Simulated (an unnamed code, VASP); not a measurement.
# C in two plane-wave programs, part 2 of 2

Aim: how closely do two programs agree when they are given the same cell, functional and k mesh? The structure shown is the start of the unnamed-code relaxation below; VASP solves that cell, so the two are compared at the walk's first step.

VASP 6.6.1 and the unnamed code.

So far. Step 4 (Side by side): The forces differ by 2.4 meV/Å r.m.s., which is 2.5 % of the r.m.s. force of 0.096 eV/Å (both taken over all components). Where the cell holds vacuum, a pressure given here is an average over it and none of the material.

**6. VASP: single point, PBEsol, start cell, pair 2**

Level of this step: PBEsol; plane waves and PAW (C) (VASP).

The same cell, functional, mesh and smearing now go to VASP, with its own data sets.

Contents of INCAR:

```
SYSTEM = C
PREC = Accurate
ENCUT = 520
EDIFF = 1E-06
NELM = 120
ISMEAR = 1
SIGMA = 0.2
LREAL = .FALSE.
ALGO = Normal
GGA = PS
NBANDS = 10
LORBIT = 11
LWAVE = .FALSE.
LCHARG = .FALSE.
ISIF = 2
LDIPOL = .TRUE.
IDIPOL = 3
DIPOL = 0.5 0.5 0.42
LVHAR = .TRUE.
LASPH = .TRUE.
GGA_COMPAT = .FALSE.
EFERMI = MIDGAP
NELMDL = -8
KPAR = 2
```

Contents of POSCAR:

```
C
1.0
    2.4832354526      0.0000000000      0.0000000000
   -1.2416177263      2.1292524609      0.0000000000
    0.0000000000      0.0000000000     23.8000000000
C
2
Direct
    0.3333334729      0.6666669458      0.4201680672
    0.6666667640      0.3333335280      0.4201680672
```

Contents of KPOINTS:

```
Automatic mesh
0
Gamma
24 24 1
0 0 0
```

Potentials, in the order of the species: C (PBE family, release 64).

On the command line:

```sh
$ mpirun -np 2 vasp_std
```

Numbers of over 12 decimals in the logs are rounded to 6 here.

Log:

```text
[banner, memory and clock lines left out]
running    2 mpi-ranks, on    1 nodes
[...]
[... a notice as in an earlier step ...]

 LDA part: xc-table for (Slater+PW92), standard interpolation
 POSCAR, INCAR and KPOINTS ok, starting setup
[...]
entering main loop
       N       E                     dE             d eps       ncg     rms          rms(c)
DAV:   1     0.559884634167E+02    0.55988E+02   -0.32441E+03  3252   0.567E+02
DAV:   2    -0.153471506462E+02   -0.71336E+02   -0.59691E+02  4430   0.117E+02
DAV:   3    -0.204569077542E+02   -0.51098E+01   -0.50683E+01  4466   0.438E+01
DAV:   4    -0.205104941554E+02   -0.53586E-01   -0.53569E-01  4974   0.480E+00
[...]
DAV:  21    -0.192791526921E+02   -0.12651E-05   -0.62514E-09  4208   0.471E-04    0.148E-04
DAV:  22    -0.192791541264E+02   -0.14343E-05   -0.15726E-08  3422   0.475E-04    0.164E-04
DAV:  23    -0.192791542494E+02   -0.12295E-06   -0.57540E-10  4110   0.125E-04
   1 F= -.19279154E+02 E0= -.19279062E+02  d E =-.277683E-03
```

OUTCAR, selected parts (step 6):

```text
  Total       -1.0338357     -0.0761157     -0.0102286      0.0000000      0.0000000      0.0000000
  in kB      -13.1625519     -0.9690866     -0.1302284      0.0000000      0.0000000      0.0000000
  external PRESSURE =      -4.7539556 kB  Pullay stress =       0.0000000 kB

 POSITION                                       TOTAL-FORCE (eV/Angst)
 -----------------------------------------------------------------------------------
      0.00000      1.41950     10.00000         0.000000     -0.102285      0.000000
      1.24162      0.70975     10.00000        -0.000000      0.102285      0.000000
 -----------------------------------------------------------------------------------
    total drift:                               -0.000000     -0.000185      0.000036

  FREE ENERGIE OF THE ION-ELECTRON SYSTEM (eV)
  ---------------------------------------------------
  free  energy   TOTEN  =       -19.2791542494 eV

  energy  without entropy=      -19.2788765664  energy(sigma->0) =      -19.27906169

[... 1 part as in an earlier step ...]

[... 2 further parts left out ...]
[key lines of the parts left out:]
E-fermi :  -3.0830
```

The run ends at a pressure of -0.48 GPa, with forces up to 0.10 eV/Å.

**7. Side by side**

Forces (eV/Å; atoms numbered as in POSCAR):

| atom | unnamed code x, y, z | VASP x, y, z |
| --- | --- | --- |
| C1 | 0.000, -0.100, 0.000 | 0.000, -0.102, 0.000 |
| C2 | 0.000, 0.100, 0.000 | 0.000, 0.102, 0.000 |

The forces differ by 1.5 meV/Å r.m.s., which is 2.5 % of the r.m.s. force of 0.059 eV/Å (both taken over all components). Where the cell holds vacuum, a pressure given here is an average over it and none of the material.

**8. The unnamed code: relaxation, PBEsol**

The two programs are compared at the cell with which this relaxation starts, whose forces are those of its first step.

The structure compared here is the start of the unnamed-code relaxation; VASP solves that cell, so the two are compared at the walk's first step.

Contents of input.yaml:

```yaml
crystal:
  lattice:
    - [2.458648963, 0.0, 0.0]
    - [-1.2293244815, 2.1505449855, 0.0]
    - [0.0, 0.0, 23.8]
  atoms:
    - { symbol: C, position: [0.3333333333, 0.6666666667, 0.4201680672] }
    - { symbol: C, position: [0.6666666667, 0.3333333333, 0.4201680672] }
  periodic: [true, true, false]
kpoints:
  mp_grid: { grid: [24, 24, 1] }
hamiltonian:
  xc: pbesol
  pseudopotentials: { kind: paw, paw: { folder: soft_1 }, xc_functional: pbe }
scf:
  occupations: { method: methfessel_paxton, width: 0.2 }
output:
  forces: true
  stress: true
  eigenvalues: true
relax:
  adjacent_minimum: "off"
  f_tol: 0.001
  max_steps: 60
```

On the command line:

```sh
$ dft run input.yaml --threads 4 --pin off --max-ram 16384MiB --backend cpu --events-out ev --progress --plain --runs-dir out
```

Log:

```text
[...]
Crystal: 2 atoms, lattice volume = 125.841 Å³
Basis set: ecut = 420 eV, 2365 PW (Γ), exchange–correlation on 36×36×320 points (8 copies of the dense FFT grid, shifted against one another)
Bands: 8, of which v1, the nominal top of the filled ones, is band 4 counted from 1 (3 counted from 0)
Symmetry: 8 space group operations
[...]
° read free of the cell's end (the report's vacuum.weakly_bound_levels)
--- Relaxed structure (5 steps of the walk, 5 accepted, 0 SCFs on fresh bases) ---
  F+E_penalty+E_count = -493.37225303 eV   max|allowed force component| = 6.093e-5 eV/Å
  cell:  # Å, volume = 125.8410 Å³
    - [2.458648963, 0.0, 0.0]
    - [-1.2293244815, 2.1505449855, 0.0]
    - [0.0, 0.0, 23.8]
  atoms:
    - { symbol: C, position: [0.333547, 0.667094, 0.420168] }
    - { symbol: C, position: [0.666453, 0.332906, 0.420168] }
[key lines of the parts left out:]
SCF converged after 2 iterations
Free energy (F): -493.372253 eV
Fermi energy:    -4.348121 eV
P = ½ c Tr σ = -2.0591 N/m
```

The job ended after 15 s (4 threads of Arm Neoverse V1, shared host; peak memory 0.5 GiB).

**9. VASP: single point, PBEsol, start cell, pair 3**

The same cell, functional, mesh and smearing now go to VASP, with its own data sets.

INCAR is that of step 6.

Contents of POSCAR:

```
C
1.0
    2.4586489630      0.0000000000      0.0000000000
   -1.2293244815      2.1505449855      0.0000000000
    0.0000000000      0.0000000000     23.8000000000
C
2
Direct
    0.3333335110      0.6666670220      0.4201680672
    0.6666666882      0.3333333764      0.4201680672
```

KPOINTS is that of step 6.

On the command line:

```sh
$ mpirun -np 2 vasp_std
```

Log:

```text
[... set-up lines as in an earlier step ...]
 entering main loop
       N       E                     dE             d eps       ncg     rms          rms(c)
DAV:   1     0.580791581875E+02    0.58079E+02   -0.32294E+03  3220   0.566E+02
DAV:   2    -0.148551106608E+02   -0.72934E+02   -0.60659E+02  4440   0.116E+02
DAV:   3    -0.204532630604E+02   -0.55982E+01   -0.55054E+01  4574   0.452E+01
DAV:   4    -0.205107142376E+02   -0.57451E-01   -0.57445E-01  4904   0.482E+00
[...]
DAV:  21    -0.192791520592E+02   -0.14996E-05   -0.73582E-09  4122   0.518E-04    0.155E-04
DAV:  22    -0.192791536563E+02   -0.15970E-05   -0.17819E-08  3398   0.508E-04    0.168E-04
DAV:  23    -0.192791537793E+02   -0.12306E-06   -0.55706E-10  4162   0.127E-04
   1 F= -.19279154E+02 E0= -.19279061E+02  d E =-.279530E-03
```

Parts of OUTCAR (step 9):

```text
  Total       -0.0761800     -1.0338817     -0.0102228      0.0000000      0.0000000      0.0000000
  in kB       -0.9699055    -13.1631374     -0.1301538      0.0000000      0.0000000      0.0000000
  external PRESSURE =      -4.7543989 kB  Pullay stress =       0.0000000 kB

 POSITION                                       TOTAL-FORCE (eV/Angst)
 -----------------------------------------------------------------------------------
      0.00000      1.43370     10.00000         0.000000      0.096450      0.000000
      1.22932      0.71685     10.00000        -0.000000     -0.096450      0.000000
 -----------------------------------------------------------------------------------
    total drift:                               -0.000000     -0.000159      0.000031

  FREE ENERGIE OF THE ION-ELECTRON SYSTEM (eV)
  ---------------------------------------------------
  free  energy   TOTEN  =       -19.2791537793 eV

  energy  without entropy=      -19.2788742493  energy(sigma->0) =      -19.27906060

[... 1 part as in an earlier step ...]

[... 2 further parts left out ...]
[key lines of the parts left out:]
E-fermi :  -3.0830
```

The run ends at a pressure of -0.48 GPa, with forces up to 0.096 eV/Å.

**10. Comparison**

Forces (eV/Å; atoms numbered as in POSCAR):

| atom | unnamed code x, y, z | VASP x, y, z |
| --- | --- | --- |
| C1 | 0.000, 0.094, 0.000 | 0.000, 0.096, 0.000 |
| C2 | 0.000, -0.094, 0.000 | 0.000, -0.096, 0.000 |

The forces differ by 1.5 meV/Å r.m.s., which is 2.6 % of the r.m.s. force of 0.056 eV/Å (both taken over all components). Where the cell holds vacuum, a pressure given here is an average over it and none of the material.

**11. What came out**

| Item | Value |
| --- | --- |
| r.m.s. force difference (single point, PBEsol, start cell, pair 1) | 2.4 meV/Å |
| r.m.s. force difference (single point, PBEsol, start cell, pair 2) | 1.5 meV/Å |
| r.m.s. force difference (single point, PBEsol, start cell, pair 3) | 1.5 meV/Å |

In words: The r.m.s. force difference is 2.4 meV/Å (single point, PBEsol, start cell, pair 1), within the 12 meV/Å picked in this series as the mark of a large difference. 13 further pairs of this series are not shown here. Such differences can come from data sets, numerical settings and the points named under the comparisons, not from the functional's error against experiment.

[Lines on the potential files, build, host, timing and source positions are cut from VASP's logs without a mark.]

[Logs are printed without paths, hosts, clocks, repeated set-up lines and the standing remarks that a program may print on its own settings, such as how far it seeks lower states.]

[Hosts, paths, dates, database ids (printed as entryN), source tags and the programs' standing remarks are cut or masked in the printed files.]

[VASP runs that did not converge can be left out without a line of their own.]
